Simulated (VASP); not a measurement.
# KCuI2 (alpha-NaFeO2 type (invented)) (C2/m) in VASP: relaxation of the atoms with PBE

Aim: the relaxation of the atoms of KCuI2 (alpha-NaFeO2 type (invented)) with PBE.

All numbers are computed with VASP 6.6.1; they aren't measurements. Logs are shortened: lines on timing, memory, paths and dates and some standing lists are left out, and cuts for length are marked.

### 1 The cell of the first run

Symmetry: C2/m, No. 12, monoclinic system. The conventional cell has a = 7.653 Å, b = 4.397 Å, c = 8.182 Å, α = 90.00°, β = 108.17°, γ = 90.00°. K (site symmetry 2/m) has 6 I at 3.48 to 3.49 Å and 6 K at 4.40 to 4.41 Å and 6 Cu at 4.64 to 4.65 Å within 4.7 Å. Within 3.9 Å of Cu (site symmetry 2/m) lie 6 I at 2.95 to 2.96 Å. I (site symmetry m) has 3 Cu at 2.95 to 2.96 Å and 3 K at 3.48 to 3.49 Å and 3 I at 3.94 to 3.95 Å within 4.0 Å.

### 2 Relaxation of the atoms, PBE (strain xx of -0.005)

INCAR reads:

```
PREC = Accurate ; ENCUT = 520
EDIFF = 1E-6 ; ISMEAR = 0
SIGMA = 0.01 ; LREAL = False
LASPH = True ; NELM = 100
ALGO = Normal ; ISIF = 2
LWAVE = False ; LCHARG = False
GGA = PE ; IBRION = 2
NSW = 50 ; EDIFFG = -0.002
KPAR = 4
```

KPOINTS reads:

```
regular mesh
0
Gamma
  6 6 6
```

POSCAR reads:

```
KCuI2
1.0
    2.1983104196      1.2755729774      7.7742409555
   -2.1983104196      1.2755729774      7.7742409555
    0.0000000000     -2.5511459548      7.7742409555
K Cu I
1 1 2
Direct
    1.0000000000      0.0000000000      0.0000000000
    0.5000000000      0.5000000000      0.5000000000
    0.2312679504      0.2312679504      0.2312679504
    0.7687320496      0.7687320496      0.7687320496
```

Potentials or basis: VASP PAW PBE potentials, release 64 (K_sv, Cu, I).

On the command line:

```bash
> cat potpaw_PBE.64/K_sv/POTCAR potpaw_PBE.64/Cu/POTCAR potpaw_PBE.64/I/POTCAR > POTCAR
> mpirun -np 4 vasp_std > vasp.out
```

OUTCAR:

```text
PREC = Accurate
   ENCUT = 520
   EDIFF = 1E-6
   ISMEAR = 0
   LREAL = False
   LASPH = True
   NELM = 100
   ISIF = 2
   GGA = PE
   IBRION = 2
   NSW = 50
   EDIFFG = -0.002

 ion  position               nearest neighbor table
   1  0.000  0.000  0.000-   4 3.48   4 3.48   3 3.48   3 3.48   4 3.49   3 3.49
   2  0.500  0.500  0.500-   3 2.95   3 2.95   4 2.95   4 2.95   3 2.96   4 2.96
   3  0.231  0.231  0.231-   2 2.95   2 2.95   2 2.96   1 3.48   1 3.48   1 3.49
   4  0.769  0.769  0.769-   2 2.95   2 2.95   2 2.96   1 3.48   1 3.48   1 3.49

  LATTYP: Found a base centered monoclinic cell.
 ALAT       =     7.6534378644
 B/A-ratio  =     0.5744635178
 C/A-ratio  =     1.0690783749
 COS(beta)  =    -0.3117950388

  Lattice vectors:

 A1 = (   2.1983104196,   3.8267189322,   0.0000000000)
 A2 = (  -2.1983104196,   3.8267189322,   0.0000000000)
 A3 = (   0.0000000000,  -2.5511459548,   7.7742409555)

Analysis of symmetry for initial positions (statically):
=====================================================================
 Subroutine PRICEL returns:
 Original cell was already a primitive cell.

 Routine SETGRP: Setting up the symmetry group for a
 base centered monoclinic supercell.

 Subroutine GETGRP returns: Found  4 space group operations
 (whereof  4 operations were pure point group operations)
 out of a pool of  4 trial point group operations.

The static configuration has the point symmetry C_2h.

Analysis of symmetry for dynamics (positions and initial velocities):
=====================================================================
 Subroutine PRICEL returns:
 Original cell was already a primitive cell.

 Routine SETGRP: Setting up the symmetry group for a
 base centered monoclinic supercell.

 Subroutine GETGRP returns: Found  4 space group operations
 (whereof  4 operations were pure point group operations)
 out of a pool of  4 trial point group operations.

The dynamic configuration has the point symmetry C_2h.

 Subroutine INISYM returns: Found  4 space group operations
 (whereof  4 operations are pure point group operations),
 and found     1 'primitive' translations

----------------------------------------------------------------------------------------

                                     Primitive cell

  volume of cell :     130.7987

  direct lattice vectors                    reciprocal lattice vectors
     2.198310420  1.275572977  7.774240955     0.227447405  0.130660236  0.042876640
[... 100 lines left out ...]
   PSTRESS=    0.0 pullay stress
   NELECT =      34.0000    total number of electrons
   NUPDOWN=      -1.0000    fix difference up-down
   EMIN   =  10.00;   EMAX   =-10.00  energy-range for DOS
   EFERMI =   0.00;   METHOD = LEGACY
   ISMEAR =     0;   SIGMA  =   0.01  broadening in eV -4-tet -1-fermi 0-gaus
   EFERMI_NEDOS =   21; number of points for ismear=-14 and -15
   IALGO  =     38    algorithm
   IMIX   =      4    mixing-type and parameters
     AMIX     =   0.40;   BMIX     =  1.00
     AMIX_MAG =   1.60;   BMIX_MAG =  1.00
  volume/ion in A,a.u.               =      32.70       220.67
  Fermi-wavevector in a.u.,A,eV,Ry     =   1.044800  1.974386 14.852223  1.091608
  Thomas-Fermi vector in A             =   2.179569
   LORBIT       =      0    0 simple, 1 ext, 2 COOP (PROOUT), +10 PAW based schemes
   GGA     = PE    functional components
   LHFCALC =     F    Hartree Fock is set to
   AEXX    =    0.0000 exact exchange contribution
   IVDW    =     0    specifies the selected vdW correction
   LEPSILON=     F    determine dielectric tensor
   LRPA    =     F    only Hartree local field effects (RPA)
 conjugate gradient relaxation of ions
 non-spin polarized calculation
 Gauss-broadening in eV      SIGMA  =   0.01
  energy-cutoff  :      520.00
  volume of cell :      130.80
 maximum number of plane-waves:      3550
 NGX is ok and might be reduce to    64
   NGX = 31   NGY = 31   NGZ = 31

--------------------------------------- Ionic step        1  -------------------------------------------

 number of electron      34.0000000 magnetization

 Free energy of the ion-electron system (eV)
  ---------------------------------------------------
  ext. energy  EPLUGINS =         0.00000000
  ---------------------------------------------------
  free energy    TOTEN  =       -10.30696796 eV

  energy without entropy =      -10.30696796  energy(sigma->0) =      -10.30696796

------------------------ aborting loop because EDIFF is reached ----------------------------------------

  FORCE on cell =-STRESS in cart. coord.  units (eV):
  Direction    XX          YY          ZZ          XY          YZ          ZX
  --------------------------------------------------------------------------------------
  -------------------------------------------------------------------------------------
  Total        0.1472661      0.0892634      0.0920273      0.0000000     -0.0110908      0.0000000
  in kB        1.8038886      1.0934030      1.1272585      0.0000000     -0.1358535      0.0000000
  external PRESSURE =       1.3415167 kB  Pullay stress =       0.0000000 kB
[... 215 lines left out ...]
--------------------------------------- Ionic step        7  -------------------------------------------

 number of electron      34.0000000 magnetization

 Free energy of the ion-electron system (eV)
  ---------------------------------------------------
  ext. energy  EPLUGINS =         0.00000000
  ---------------------------------------------------
  free energy    TOTEN  =       -10.30721632 eV

  energy without entropy =      -10.30721632  energy(sigma->0) =      -10.30721632

 E-fermi :   3.1415     XC(G=0):  -8.3945

 val. band max:        3.0779795176   @ k =   0.5000   0.5000   0.5000
 cond. band min:       4.5526384004   @ k =   0.0000   0.0000   0.0000
 fundamental gap:      1.4746588827
 Fermi energy:         3.1415426563

 k-point     1 :       0.0000    0.0000    0.0000
  band No.  band energies     occupation
      1     -27.3141      2.00000
      2     -10.9088      2.00000
      3     -10.7967      2.00000
      4     -10.7958      2.00000
      5      -9.8213      2.00000
      6      -9.0798      2.00000
[... 565 lines left out ...]
     20       7.1412      0.00000
     21       8.6764      0.00000

 [... further k-points ...]

------------------------ aborting loop because EDIFF is reached ----------------------------------------

  FORCE on cell =-STRESS in cart. coord.  units (eV):
  Direction    XX          YY          ZZ          XY          YZ          ZX
  --------------------------------------------------------------------------------------
  -------------------------------------------------------------------------------------
  Total        0.0147686      0.1459366      0.0520745      0.0000000     -0.0502720      0.0000000
  in kB        0.1809035      1.7876036      0.6378695      0.0000000     -0.6157904      0.0000000
  external PRESSURE =       0.8687922 kB  Pullay stress =       0.0000000 kB
[... 19 lines left out ...]
  FREE ENERGIE OF THE ION-ELECTRON SYSTEM (eV)
  ---------------------------------------------------
  free  energy   TOTEN  =       -10.3072163195 eV

  energy  without entropy=      -10.3072163195  energy(sigma->0) =      -10.30721632

 reached required accuracy - stopping structural energy minimisation
```

CONTCAR:

```text
KCuI2
   1.00000000000000
     2.1983104195999998    1.2755729774000000    7.7742409554999998
    -2.1983104195999998    1.2755729774000000    7.7742409554999998
     0.0000000000000000   -2.5511459547999999    7.7742409554999998
  K               Cu              I
     1     1     2
Direct
     0.0000000000000000    0.0000000000000000    0.0000000000000000
     0.5000000000000000    0.5000000000000000    0.5000000000000000
     0.2288805634336727    0.2288805634336727    0.2360740779911995
     0.7711194365663272    0.7711194365663272    0.7639259220088005

  0.00000000E+00  0.00000000E+00  0.00000000E+00
  0.00000000E+00  0.00000000E+00  0.00000000E+00
  0.00000000E+00  0.00000000E+00  0.00000000E+00
  0.00000000E+00  0.00000000E+00  0.00000000E+00
```

It took 6.6 min on 4 MPI ranks of Intel Xeon Platinum 8488C (Sapphire Rapids), shared host; peak memory 0.74 GiB.

Results:

```
Free energy               : -10.3072 eV
Energy gained by relaxing : 0.1 meV/atom
Ionic steps               : 7
Pressure after relaxing   : 0.1 GPa
Band gap on the k mesh    : 1.47 eV (least direct gap 1.54 eV)
```

Stress tensor (GPa, compression positive):
```
 0.02  0.00  0.00
 0.00  0.18 -0.06
 0.00 -0.06  0.06
```

Step by step:
```tsv
step	energy change (eV)	largest force (eV/Å)	pressure (GPa)
1	0.0000	0.0132	0.13
2	0.0000	0.0127	0.13
3	-0.0001	0.0108	0.13
4	-0.0001	0.0085	0.16
5	-0.0002	0.0064	0.12
6	-0.0002	0.0074	0.16
7	-0.0002	0.0019	0.09
```

Final structure:
```xyz
4
Lattice="2.1983 1.2756 7.7742 -2.1983 1.2756 7.7742 0.0000 -2.5511 7.7742" Properties=species:S:1:pos:R:3 pbc="T T T"
K     0.0000    0.0000    0.0000
Cu    0.0000    0.0000   11.6614
I     0.0000   -0.0184    5.3940
I     0.0000    0.0184   17.9287
```

Levels at points of the mesh, in eV from the valence-band top:
```csv
k point,band 15,band 16,band 17,band 18,band 19,band 20
"(0.00, 0.00, 0.00)",-0.86,-0.10,-0.06,1.47,3.47,4.20
"(0.50, 0.00, 0.00)",-0.89,-0.28,-0.10,2.35,3.73,4.57
"(0.50, 0.50, 0.00)",-0.88,-0.26,-0.11,1.88,3.47,3.65
"(0.00, 0.00, 0.50)",-0.88,-0.29,-0.07,2.36,3.72,4.59
"(0.50, 0.00, 0.50)",-0.89,-0.25,-0.13,1.88,3.47,3.65
"(0.50, 0.50, 0.50)",-0.85,-0.03,0.00,2.53,3.38,3.69
```

Caveat: the cell differs from its parent crystal (strain xx of -0.005); spin-orbit coupling is left out, which moves the levels of the heavy elements. A k mesh can miss the band edges.
